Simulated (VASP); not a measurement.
## Co₂Si (sg62): computed properties

Computed with PBEsol GGA, VASP's PBE PAW potentials (set 64) (plane waves; VASP).

```json
{
  "space_group": "Pnma (62)",
  "cell": "a = 4.801 Å, b = 3.671 Å, c = 6.966 Å, α = β = γ = 90.00°",
  "volume_per_atom": "10.23 Å³/atom",
  "band gap (over mesh and band path)": "none (metal, semimetal or under 0.01 eV)",
  "cell_moment": "1.66 μB",
  "density": "7.90 g/cm³"
}
```

```
Co2Si
1.0
    3.67105     0.00000     0.00000
    0.00000     4.80129     0.00000
    0.00000     0.00000     6.96649
Co Si
8 4
Cartesian
  0.91776   2.58213   5.43876
  0.91776   0.18148   5.01098
  2.75328   2.21916   1.52773
  2.75328   4.61981   1.95551
  0.91776   0.83525   0.45259
  0.91776   3.23590   3.03065
  2.75328   3.96604   6.51390
  2.75328   1.56539   3.93584
  0.91776   3.36097   0.73190
  0.91776   0.96032   2.75134
  2.75328   1.44032   6.23459
  2.75328   3.84097   4.21515
```
The run started spin-polarised and ended ferromagnetic, with all Co moments parallel.

The compound is Co2Si in the sg62 structure. It was relaxed first, which changed the volume by -6 %. Symmetry was kept, so distortions that lower it aren't found.
